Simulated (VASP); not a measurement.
# AgTe4Au: structure and properties in VASP, part 2 of 8

Wanted: the relaxed cell of AgTe4Au and its properties. The start is a cell from a database of measured crystal structures.

VASP 6.6.1; PBEsol; plane waves and PAW (Ag, Te, Au).

Still holding for the runs below: The k-mesh is coarse for a metal.

So far: The structure; Full relaxation (PBEsol).

**2. Full relaxation (PBEsol) (continued)**

Relaxation path (22 of 28):

```
step  energy less that of the first step (eV)  largest force (eV/Å)  pressure (GPa)  volume (Å³)
   1                                   0.0000                0.2510           -0.53       333.14
   2                                  -0.0258                0.2181            0.18       328.76
   4                                  -0.0459                0.2085            0.37       326.24
   5                                  -0.0696                0.1794           -0.11       325.30
   6                                  -0.0701                0.1801           -0.17       325.17
   7                                  -0.0765                0.1529           -0.08       324.14
   9                                  -0.0890                0.0800            0.35       319.67
  10                                  -0.0940                0.0650            0.10       320.17
  11                                  -0.0953                0.0719           -0.18       320.74
  13                                  -0.0969                0.0520           -0.03       320.07
  14                                  -0.0974                0.0358            0.13       319.28
  15                                  -0.0974                0.0388            0.08       319.51
  16                                  -0.0988                0.0321            0.02       319.53
  18                                  -0.0992                0.0248           -0.03       319.55
  19                                  -0.0994                0.0226            0.00       319.34
  20                                  -0.0997                0.0211            0.09       318.76
  22                                  -0.1000                0.0153            0.05       318.87
  23                                  -0.1001                0.0206           -0.04       319.04
  24                                  -0.1001                0.0174           -0.01       318.99
  25                                  -0.1002                0.0156           -0.01       318.96
  27                                  -0.1004                0.0113            0.00       318.90
  28                                  -0.1005                0.0072           -0.02       318.98
```

```
     cell as run  before   after  change
           a (Å)   8.864   8.846  -0.2 %
           b (Å)   4.478   4.309  -3.8 %
           c (Å)  10.178  10.177  -0.0 %
           β (°)  124.44  124.69  +0.2 %
volume (Å³/atom)   27.76   26.58  -4.3 %
```

The atoms that moved most (Å, as changes of fractional coordinates times the final cell):

```
atom      dx      dy      dz  length
 Te9   0.005  -0.117   0.043   0.125
Te10  -0.005  -0.117  -0.043   0.125
 Te8   0.005   0.117   0.043   0.125
 Te7  -0.005   0.117  -0.043   0.125
 Te3  -0.063  -0.043   0.003   0.076
 Te6  -0.063   0.043   0.003   0.076
 Te4   0.063  -0.043  -0.003   0.076
 Te5   0.063   0.043  -0.003   0.076
```

The relaxed structure:

```cif
data_structure
_symmetry_space_group_name_H-M 'P 1'
_symmetry_Int_Tables_number 1
_cell_length_a 8.8457
_cell_length_b 4.3095
_cell_length_c 10.1769
_cell_angle_alpha 90.000
_cell_angle_beta 124.693
_cell_angle_gamma 90.000
_cell_volume 318.98
loop_
_atom_site_label
_atom_site_type_symbol
_atom_site_fract_x
_atom_site_fract_y
_atom_site_fract_z
_atom_site_occupancy
Ag1 Ag 0.50000 0.50738 0.25000 1
Ag2 Ag 0.50000 0.49262 0.75000 1
Te3 Te 0.69451 0.01783 0.70140 1
Te4 Te 0.30549 0.01783 0.79860 1
Te5 Te 0.30549 0.98217 0.29860 1
Te6 Te 0.69451 0.98217 0.20140 1
Te7 Te 0.18719 0.43168 0.94939 1
Te8 Te 0.81281 0.43168 0.55061 1
Te9 Te 0.81281 0.56832 0.05061 1
Te10 Te 0.18719 0.56832 0.44939 1
Au11 Au 0.00000 0.00000 0.00000 1
Au12 Au 0.00000 0.00000 0.50000 1
```

This step gave:

- electrons: 92
- bands: 58
- irreducible k-points: 15
- symmetry operations: 4
- free energy (TOTEN): -43.53 eV
- energy at zero smearing: -43.53 eV
- Fermi energy: 7.135 eV
- pressure: -0.02457 GPa
- metallic: yes
- SCF cycles over all ionic steps: 193

It ends with a largest force of 0.007 eV/Å and a pressure of -0.02 GPa. The volume lies -4.3 % from that of the database's start, which holds the thermal and zero-point expansion of its experiment.

**3. Second relaxation**

The basis stayed that of the start cell while the cell moved. A rerun from the cell reached resets it; the error of the finite cutoff stays.

Input file INCAR:

```
SYSTEM = AgTe4Au
PREC = Accurate
ENCUT = 400
EDIFF = 1E-06
NELM = 100
ISMEAR = 0
SIGMA = 0.05
LREAL = .FALSE.
ALGO = Normal
GGA = PS
NBANDS = 58
LASPH = .TRUE.
LORBIT = 11
LWAVE = .FALSE.
LCHARG = .FALSE.
KPAR = 4
NCORE = 2
IBRION = 2
NSW = 60
ISIF = 3
EDIFFG = -0.01
```

Input file POSCAR:

```
AgTe4Au
1.0
    8.8457032444      0.0000000000     -0.0250736940
    0.0000000000      4.3094571999      0.0000000000
   -5.7687291399      0.0000000000      8.3839937594
Ag Te Au
2 8 2
Direct
    0.5000000000      0.5073822966      0.2500000000
    0.5000000000      0.4926177034      0.7500000000
    0.6945067261      0.0178348542      0.7014045548
    0.3054932739      0.0178348542      0.7985954452
    0.3054932739      0.9821651458      0.2985954452
    0.6945067261      0.9821651458      0.2014045548
    0.1871921070      0.4316771705      0.9493932399
    0.8128078930      0.4316771705      0.5506067601
    0.8128078930      0.5683228295      0.0506067601
    0.1871921070      0.5683228295      0.4493932399
    0.0000000000      0.0000000000      0.0000000000
    0.0000000000      0.0000000000      0.5000000000
```

Input file KPOINTS:

```
Automatic mesh
0
Gamma
3 5 3
0 0 0
```

Potentials, in the order of the species: Ag, Te and Au (PBE family, release 64).

Started as:

```
> mpirun -np 8 vasp_std
```

The log of the run:

```text
[banner, memory and clock lines left out]
running    8 mpi-ranks, on    1 nodes
 distrk:  each k-point on    2 cores,    4 groups
 distr:  one band on    2 cores,    1 groups

 POSCAR found type information on POSCAR AgTeAu
 POSCAR found :  3 types and      12 ions
 [... a notice as in an earlier step ...]

 LDA part: xc-table for (Slater+PW92), standard interpolation
 POSCAR, INCAR and KPOINTS ok, starting setup
 FFT: planning ... GRIDC
 FFT: planning ... GRID_SOFT
 FFT: planning ... GRID
 WAVECAR not read
 entering main loop
       N       E                     dE             d eps       ncg     rms          rms(c)
DAV:   1     0.440171620297E+03    0.44017E+03   -0.33130E+04  1748   0.111E+03
DAV:   2    -0.163491364869E+02   -0.45652E+03   -0.43901E+03  2026   0.224E+02
DAV:   3    -0.452624761655E+02   -0.28913E+02   -0.28100E+02  1984   0.538E+01
DAV:   4    -0.459362140560E+02   -0.67374E+00   -0.67082E+00  2048   0.885E+00
DAV:   5    -0.459491424031E+02   -0.12928E-01   -0.12920E-01  2034   0.129E+00    0.249E+01
DAV:   6    -0.437174643291E+02    0.22317E+01   -0.13680E+01  1802   0.247E+01    0.202E+01
DAV:   7    -0.435688868372E+02    0.14858E+00   -0.17195E+00  1800   0.771E+00    0.806E+00
DAV:   8    -0.435426664390E+02    0.26220E-01   -0.24310E-01  1952   0.220E+00    0.238E+00
DAV:   9    -0.435274568175E+02    0.15210E-01   -0.73298E-02  1900   0.183E+00    0.479E-01
DAV:  10    -0.435278263280E+02   -0.36951E-03   -0.60929E-03  2050   0.345E-01    0.209E-01
DAV:  11    -0.435278350748E+02   -0.87467E-05   -0.36133E-04  1926   0.876E-02    0.762E-02
DAV:  12    -0.435278275743E+02    0.75004E-05   -0.46237E-05  1998   0.467E-02    0.194E-02
DAV:  13    -0.435278277199E+02   -0.14559E-06   -0.78141E-06  1838   0.108E-02
   1 F= -.43527828E+02 E0= -.43524824E+02  d E =-.435278E+02
 curvature:   0.00 expect dE= 0.000E+00 dE for cont linesearch  0.000E+00
 trial: gam= 0.00000 g(F)=  0.161E-04 g(S)=  0.133E-03 ort = 0.000E+00 (trialstep = 0.100E+01)
 search vector abs. value=  0.149E-03
 bond charge predicted
       N       E                     dE             d eps       ncg     rms          rms(c)
DAV:   1    -0.435288892383E+02   -0.10617E-02   -0.19981E-02  1858   0.738E-01    0.230E-01
DAV:   2    -0.435279532079E+02    0.93603E-03   -0.35050E-03  1788   0.430E-01    0.928E-02
DAV:   3    -0.435279029562E+02    0.50252E-04   -0.23037E-04  1862   0.625E-02    0.632E-02
DAV:   4    -0.435278812682E+02    0.21688E-04   -0.33015E-05  1858   0.227E-02    0.355E-02
DAV:   5    -0.435278741086E+02    0.71596E-05   -0.30654E-05  1894   0.177E-02    0.217E-02
DAV:   6    -0.435278749071E+02   -0.79855E-06   -0.20621E-06  1228   0.747E-03
   2 F= -.43527875E+02 E0= -.43524879E+02  d E =-.471872E-04
 trial-energy change:   -0.000047  1 .order   -0.000051   -0.000149    0.000048
 step:   0.7570(harm=  0.7570)  dis= 0.00020  next Energy=   -43.527884 (dE=-0.564E-04)
 reached required accuracy - stopping structural energy minimisation
```

It took 49 s on 8 MPI ranks of Intel Xeon 6975P-C (Granite Rapids), shared host; peak memory 2.4 GiB; 5.1 min of CPU time.

OUTCAR, selected parts (step 3):

```text
  LATTYP: Found a simple monoclinic cell.
 ALAT       =     8.8457387808
 B/A-ratio  =     0.4871788899
 C/A-ratio  =     1.0069551121
 COS(beta)  =    -0.3427841239

 Found     15 irreducible k-points:

   dimension x,y,z NGX =    60 NGY =   28 NGZ =   70
   dimension x,y,z NGXF=   120 NGYF=   56 NGZF=  140

   ENCUT  =  400.0 eV  29.40 Ry    5.42 a.u.  14.43  7.03 16.60*2*pi/ulx,y,z

   NELECT =      92.0000    total number of electrons

 E-fermi :   7.1494

 k-point     1 :       0.0000    0.0000    0.0000
  band No.  band energies     occupation
    ...
     42       6.0803      2.00000
     43       6.3057      2.00000
     44       6.4709      2.00000
     45       6.6033      2.00000
     46       6.6053      2.00000
     47       7.3307      0.00000
     48       7.3864      0.00000
     49       7.5683      0.00000
     50       8.0064      0.00000
     51       8.5993      0.00000
    ...

 k-point     2 :       0.3333    0.0000   -0.0000
  band No.  band energies     occupation
    ...
     42       6.0804      2.00000
     43       6.0982      2.00000
     44       6.3826      2.00000
     45       6.4675      2.00000
     46       6.7938      2.00000
     47       7.6689      0.00000
     48       7.9037      0.00000
     49       8.2258      0.00000
     50       8.2879      0.00000
     51       8.6937      0.00000
    ...

  Total        0.0638112      0.0330267      0.0750124      0.0000000      0.0000000      0.0003373
  in kB        0.3208702      0.1660726      0.3771945      0.0000000      0.0000000      0.0016961
  external PRESSURE =       0.2880457 kB  Pullay stress =       0.0000000 kB

  energy-cutoff  :      400.00
  volume of cell :      318.62
      direct lattice vectors                 reciprocal lattice vectors
     8.842100007  0.000000000 -0.024131491     0.113308001  0.000000000  0.077934606
     0.000000000  4.306976113  0.000000000     0.000000000  0.232181460  0.000000000
    -5.765490834  0.000000000  8.382364104     0.000326196  0.000000000  0.119522448

 POSITION                                       TOTAL-FORCE (eV/Angst)
 -----------------------------------------------------------------------------------
      2.97968      2.18521      2.08353         0.000000     -0.002491      0.000000
      0.09693      2.12176      6.27471         0.000000      0.002491     -0.000000
      2.09678      0.07707      5.86281        -0.005962      0.001274      0.000060
     -1.90292      0.07707      6.68661         0.005962      0.001274     -0.000060
      0.97983      4.22990      2.49543         0.005962     -0.001274     -0.000060
      4.97953      4.22990      1.67162        -0.005962     -0.001274      0.000060
     -3.81876      1.85912      7.95378        -0.002859      0.005577      0.000246
      4.01262      1.85912      4.59563         0.002859      0.005577     -0.000246
      6.89537      2.44785      0.40445         0.002859     -0.005577     -0.000246
     -0.93601      2.44785      3.76260        -0.002859     -0.005577      0.000246
      0.00000      0.00000      0.00000         0.000000     -0.000000      0.000000
     -2.88275      0.00000      4.19118         0.000000     -0.000000      0.000000
 -----------------------------------------------------------------------------------
    total drift:                                0.000000      0.000000     -0.000000

  FREE ENERGIE OF THE ION-ELECTRON SYSTEM (eV)
  ---------------------------------------------------
  free  energy   TOTEN  =       -43.5278749071 eV

  energy  without entropy=      -43.5218839074  energy(sigma->0) =      -43.52487941

 total charge
# of ion       s       p       d       tot
------------------------------------------
    1        0.405   0.324   9.147   9.876
    2        0.405   0.324   9.147   9.876
    3        1.412   1.846   0.051   3.309
    4        1.412   1.846   0.051   3.309
    5        1.412   1.846   0.051   3.309
    6        1.412   1.846   0.051   3.309
    7        1.417   1.832   0.054   3.303
    8        1.417   1.832   0.054   3.303
    9        1.417   1.832   0.054   3.303
   10        1.417   1.832   0.054   3.303
   11        0.628   0.414   8.666   9.708
   12        0.628   0.414   8.666   9.708
--------------------------------------------------
tot         13.382  16.186  36.048  65.616

[... 4 parts as in an earlier step ...]

[... 7 further parts left out ...]
```

CONTCAR:

```
AgTe4Au
   1.00000000000000
     8.8421000071474971    0.0000000000000000   -0.0241314911965687
     0.0000000000000000    4.3069761127008341    0.0000000000000000
    -5.7654908341171804    0.0000000000000000    8.3823641036255037
  Ag              Te              Au
     2     8     2
Direct
     0.5000000000000000    0.5073661295684453    0.2500000000000000
     0.5000000000000000    0.4926338704315548    0.7500000000000000
     0.6944974709227207    0.0178949099646734    0.7014210073603915
     0.3055025290772792    0.0178949099646734    0.7985789926396085
     0.3055025290772792    0.9821050900353266    0.2985789926396086
     0.6944974709227207    0.9821050900353266    0.2014210073603914
     0.1871792415405041    0.4316535212495735    0.9494098943197011
     0.8128207584594959    0.4316535212495735    0.5505901056802989
     0.8128207584594959    0.5683464787504265    0.0505901056802989
     0.1871792415405041    0.5683464787504265    0.4494098943197011
     0.0000000000000000    0.0000000000000000    0.0000000000000000
     0.0000000000000000    0.0000000000000000    0.5000000000000000
```

Little changed from the start: no atom moved by 0.005 Å and no cell edge by 0.1 %.

Numbers from this step:

```
energy at zero smearing         : -43.52 eV
Fermi energy                    : 7.149 eV
pressure                        : 0.02880 GPa
SCF cycles over all ionic steps : 19
```

It ends with a largest force of 0.006 eV/Å and a pressure of 0.03 GPa. The volume moved by only 0.11 %, so the volume is settled.

(Part 2 of 8 ends here.)

[Lines on the potential files, build, host, timing and source positions are cut from VASP's logs without a mark.]

[Logs are printed without paths, hosts, clocks, repeated set-up lines and the standing remarks that a program may print on its own settings, such as how far it seeks lower states.]

[Hosts, paths, dates, database ids (printed as entryN), source tags and the programs' standing remarks are cut or masked in the printed files.]

[A measured line is paired with the nearest computed mode of its activity, which favours agreement.]

[In band tables of VASP the shares of atoms and orbitals are scaled to a sum of 1 inside the atoms' spheres.]
